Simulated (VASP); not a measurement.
# Cu5C2 in VASP: further runs, part 2 of 2

VASP 6.6.1. Earlier steps stand in the parts before.

## 6. Single point, PBE+TS

INCAR reads:

```
SYSTEM = Cu5C2
  PREC = Accurate
  ENCUT = 520
  EDIFF = 1E-6
  ISMEAR = -1
  SIGMA = 0.05
  LREAL = .False.
  LASPH = .True.
  NELM = 100
  ALGO = Normal
  ISIF = 2
  LWAVE = .False.
  LCHARG = .False.
  GGA = PE
  IVDW = 2
```

KPOINTS reads:

```
regular mesh
0
Gamma
  12 12 1
  0 0 0
```

POSCAR reads:

```
Cu5C2
1.0
    2.5560000000      0.0000000000      0.0000000000
   -1.2780000000      2.2135609321      0.0000000000
    0.0000000000      0.0000000000     25.3480000000
Cu C
5 2
Direct
    0.0000000000      0.0000000000      0.2564304876
    0.3333333333      0.6666666667      0.3387643996
    0.6666666667      0.3333333333      0.4210983115
    0.0000000000      0.0000000000      0.5034322234
    0.3333333333      0.6666666667      0.5857661354
    0.3333333333      0.6666666667      0.7435695124
    0.6666666667      0.3333333333      0.7435695124
```

Potentials or basis: VASP PAW PBE potentials, release 64 (Cu, C).

Command:

```console
> cat potpaw_PBE.64/Cu/POTCAR potpaw_PBE.64/C/POTCAR > POTCAR
> mpirun -np 1 vasp_std > vasp.out
```

OUTCAR:

```text
SYSTEM = Cu5C2
   PREC = Accurate
   ENCUT = 520
   EDIFF = 1E-6
   ISMEAR = -1
   LREAL = .False.
   LASPH = .True.
   NELM = 100
   ISIF = 2
   GGA = PE
   IVDW = 2
  IVDW =   2

 ion  position               nearest neighbor table
   1  0.000  0.000  0.256-   2 2.56   2 2.56   2 2.56
   2  0.333  0.667  0.339-   3 2.56   3 2.56   3 2.56   1 2.56   1 2.56   1 2.56
   3  0.667  0.333  0.421-   4 2.56   2 2.56   2 2.56   4 2.56   4 2.56   2 2.56
   4  0.000  0.000  0.503-   3 2.56   3 2.56   3 2.56   5 2.56   5 2.56   5 2.56
   5  0.333  0.667  0.586-   4 2.56   4 2.56   4 2.56
   6  0.333  0.667  0.744-   7 1.48   7 1.48   7 1.48
   7  0.667  0.333  0.744-   6 1.48   6 1.48   6 1.48

  LATTYP: Found a hexagonal cell.
 ALAT       =     2.5560000000
 C/A-ratio  =     9.9170579030

  Lattice vectors:

 A1 = (   2.5560000000,   0.0000000000,   0.0000000000)
 A2 = (  -1.2780000000,   2.2135609321,   0.0000000000)
 A3 = (   0.0000000000,   0.0000000000,  25.3480000000)

Analysis of symmetry for initial positions (statically):
=====================================================================
 Subroutine PRICEL returns:
 Original cell was already a primitive cell.

 Routine SETGRP: Setting up the symmetry group for a
 hexagonal supercell.

 Subroutine GETGRP returns: Found  6 space group operations
 (whereof  6 operations were pure point group operations)
 out of a pool of 24 trial point group operations.

The static configuration has the point symmetry C_3v.

Analysis of symmetry for dynamics (positions and initial velocities):
=====================================================================
 Subroutine PRICEL returns:
 Original cell was already a primitive cell.

 Routine SETGRP: Setting up the symmetry group for a
 hexagonal supercell.

 Subroutine GETGRP returns: Found  6 space group operations
 (whereof  6 operations were pure point group operations)
 out of a pool of 24 trial point group operations.

The dynamic configuration has the point symmetry C_3v.

 Subroutine INISYM returns: Found  6 space group operations
 (whereof  6 operations are pure point group operations),
 and found     1 'primitive' translations

----------------------------------------------------------------------------------------

                                     Primitive cell

  volume of cell :     143.4155

  direct lattice vectors                    reciprocal lattice vectors
     2.556000000  0.000000000  0.000000000     0.391236307  0.225880387  0.000000000
    -1.278000000  2.213560932  0.000000000     0.000000000  0.451760774  0.000000000
     0.000000000  0.000000000 25.348000000     0.000000000  0.000000000  0.039450844

  length of vectors
     2.556000000  2.556000000 25.348000000     0.451760774  0.451760774  0.039450844

  position of ions in fractional coordinates (direct lattice)
     0.000000000  0.000000000  0.256430488
     0.333333333  0.666666667  0.338764400
     0.666666667  0.333333333  0.421098312
     0.000000000  0.000000000  0.503432223
     0.333333333  0.666666667  0.585766135
     0.333333333  0.666666667  0.743569512
[... 59 lines left out ...]
   k-points           NKPTS =     19   k-points in BZ     NKDIM =     19   number of bands    NBANDS=     37
   number of dos      NEDOS =    301   number of ions     NIONS =      7
   total plane-waves  NPLWV =  76800
   dimension x,y,z NGX =    20 NGY =   20 NGZ =  192
   dimension x,y,z NGXF=    40 NGYF=   40 NGZF=  384
   ions per type =               5   2
   NGX,Y,Z   is equivalent  to a cutoff of  13.01, 13.01, 12.59 a.u.
   NGXF,Y,Z  is equivalent  to a cutoff of  26.02, 26.02, 25.18 a.u.
 SYSTEM =  Cu5C2
   PREC   = accura    normal or accurate (medium, high low for compatibility)
   ISTART =      0    job   : 0-new  1-cont  2-samecut
   ICHARG =      2    charge: 1-file 2-atom 10-const
   ISPIN  =      1    spin polarized calculation?
   LNONCOLLINEAR =      F non collinear calculations
   LSORBIT =      F    spin-orbit coupling
   LASPH  =      T    aspherical Exc in radial PAW
   ENCUT  =  520.0 eV  38.22 Ry    6.18 a.u.   4.75  4.75 47.13*2*pi/ulx,y,z
   NELM   =    100;   NELMIN=  2; NELMDL= -5     # of ELM steps
   EDIFF  = 0.1E-05   stopping-criterion for ELM
   LREAL  =      F    real-space projection
   EDIFFG = 0.1E-04   stopping-criterion for IOM
   NSW    =      0    number of steps for IOM
   IBRION =     -1    ionic relax: 0-MD 1-quasi-New 2-CG
   NFREE  =      0    steps in history (QN), initial steepest desc. (CG)
   ISIF   =      2    stress and relaxation
   ISYM   =      2    0-nonsym 1-usesym 2-fastsym
   POTIM  = 0.5000    time-step for ionic-motion
   TEBEG  =    0.0;   TEEND  =   0.0 temperature during run
   PSTRESS=    0.0 pullay stress
   NELECT =      63.0000    total number of electrons
   NUPDOWN=      -1.0000    fix difference up-down
   EMIN   =  10.00;   EMAX   =-10.00  energy-range for DOS
   EFERMI =   0.00;   METHOD = LEGACY
   ISMEAR =    -1;   SIGMA  =   0.05  broadening in eV -4-tet -1-fermi 0-gaus
   EFERMI_NEDOS =   21; number of points for ismear=-14 and -15
   IALGO  =     38    algorithm
   IMIX   =      4    mixing-type and parameters
     AMIX     =   0.40;   BMIX     =  1.00
     AMIX_MAG =   1.60;   BMIX_MAG =  1.00
  volume/ion in A,a.u.               =      20.49       138.26
  Fermi-wavevector in a.u.,A,eV,Ry     =   1.244485  2.351736 21.071927  1.548743
  Thomas-Fermi vector in A             =   2.378750
   LORBIT       =      0    0 simple, 1 ext, 2 COOP (PROOUT), +10 PAW based schemes
   GGA     = PE    functional components
   LHFCALC =     F    Hartree Fock is set to
   AEXX    =    0.0000 exact exchange contribution
   IVDW    =     2    specifies the selected vdW correction
   LEPSILON=     F    determine dielectric tensor
   LRPA    =     F    only Hartree local field effects (RPA)
 non-spin polarized calculation
  energy-cutoff  :      520.00
  volume of cell :      143.42
 maximum number of plane-waves:      3899
 NGX is ok and might be reduce to    20
   NGX =  9   NGY =  9   NGZ = 95

 number of electron      62.9999991 magnetization

 Free energy of the ion-electron system (eV)
  ---------------------------------------------------
  ext. energy  EPLUGINS =         0.00000000
  ---------------------------------------------------
  free energy    TOTEN  =       -36.00019981 eV

  energy without entropy =      -35.98168939  energy(sigma->0) =      -35.99094460

 E-fermi :   1.5609     XC(G=0):  -7.3185

 val. band max:        1.5604553219   @ k =   0.3333   0.3333   0.0000
 cond. band min:       1.5868714209   @ k =   0.2500   0.0833   0.0000
 fundamental gap:      0.0264160990
 Fermi energy:         1.5609190325

 k-point     1 :       0.0000    0.0000    0.0000
  band No.  band energies     occupation
      1     -17.1099      2.00000
      2      -7.4230      2.00000
      3      -6.5764      2.00000
      4      -5.4131      2.00000
      5      -5.2024      2.00000
      6      -3.9965      2.00000
[... 749 lines left out ...]
     36       5.9665      0.00000
     37       6.9613      0.00000

------------------------ aborting loop because EDIFF is reached ----------------------------------------

  Hirshfeld charges:
            ion         q(e)
   ------------------------------
      1     Cu      -0.00506709
      2     Cu       0.00618317
      3     Cu      -0.00370459
      4     Cu       0.00616733
      5     Cu       0.00048282
      6     C       -0.00214956
      7     C       -0.00191208

  Tkatchenko/Scheffler method for vdW energy calculation

  Number of pair interactions contributing to vdW energy:  100735

  Edisp (eV):   -2.39501

  FORCE on cell =-STRESS in cart. coord.  units (eV):
  Direction    XX          YY          ZZ          XY          YZ          ZX
  --------------------------------------------------------------------------------------
  -------------------------------------------------------------------------------------
  Total      -8.15497    -8.15497    -2.71826     0.00000     0.00000     0.00000
  in kB     -91.10392   -91.10392   -30.36729     0.00000     0.00000     0.00000
  external pressure =      -70.86 kB  Pullay stress =        0.00 kB

 VOLUME and BASIS-vectors are now :
 -----------------------------------------------------------------------------
  energy-cutoff  :      520.00
  volume of cell :      143.42
      direct lattice vectors                 reciprocal lattice vectors
     2.556000000  0.000000000  0.000000000     0.391236307  0.225880387  0.000000000
    -1.278000000  2.213560932  0.000000000     0.000000000  0.451760774  0.000000000
     0.000000000  0.000000000 25.348000000     0.000000000  0.000000000  0.039450844

 POSITION                                       TOTAL-FORCE (eV/Angst)
 -----------------------------------------------------------------------------------
      0.00000      0.00000      6.50000        -0.000000     -0.000000      0.168447
     -0.00000      1.47571      8.58700         0.000000     -0.000000      0.166530
      1.27800      0.73785     10.67400        -0.000000      0.000000      0.005136
      0.00000      0.00000     12.76100         0.000000     -0.000000     -0.151742
     -0.00000      1.47571     14.84800        -0.000000      0.000000     -0.068636
     -0.00000      1.47571     18.84800         0.000000     -0.000000     -0.059166
      1.27800      0.73785     18.84800         0.000000     -0.000000     -0.060569
 -----------------------------------------------------------------------------------
    total drift:                                0.000003     -0.000001     -0.001071

  FREE ENERGIE OF THE ION-ELECTRON SYSTEM (eV)
  ---------------------------------------------------
  free  energy   TOTEN  =       -38.3952062429 eV

  energy  without entropy=      -38.3766958239  energy(sigma->0) =      -38.38595103
```

Wall time 3.1 min (1 thread of Intel Xeon Platinum 8488C (Sapphire Rapids), shared host); peak memory 0.29 GiB.

What came out:

* Free energy: -38.3952 eV
* Largest force: 0.168 eV/Å
* Band gap on the k mesh: none (metal or under the smearing width)
* Hirshfeld charges: Cu -0.01, +0.01, -0.00, +0.00; C -0.00 e
* Dispersion energy per atom: -0.342 eV

Forces on the atoms (eV/Å):
```
Cu   0.000  0.000  0.168
Cu   0.000  0.000  0.167
Cu   0.000  0.000  0.005
Cu   0.000  0.000 -0.152
Cu   0.000  0.000 -0.069
C    0.000  0.000 -0.059
C    0.000  0.000 -0.061
```

Caveat: atom-pairwise D2, TS and ULG terms overbind metals.

## 7. The runs side by side

```tsv
level	potentials or basis	gap on the mesh (eV)	largest force (eV/Å)
LDA	VASP PAW LDA potentials, release 64 (Cu, C)	none	0.49
PBE	VASP PAW PBE potentials, release 64 (Cu, C)	none	0.01
PBE+D3(BJ)	VASP PAW PBE potentials, release 64 (Cu, C)	none	0.16
PBE+D4	VASP PAW PBE potentials, release 64 (Cu, C)	none	0.16
PBE+TS	VASP PAW PBE potentials, release 64 (Cu, C)	none	0.17
```

Alike in all rows: task single point; no spin polarisation; cell as given; k mesh 12 × 12 × 1; cutoff (eV) 520; smearing fermi-dirac 0.05 eV.

Caveats: atom-pairwise D2, TS and ULG terms overbind metals (some runs).

Absolute energies hang on the potentials; compare differences alone.
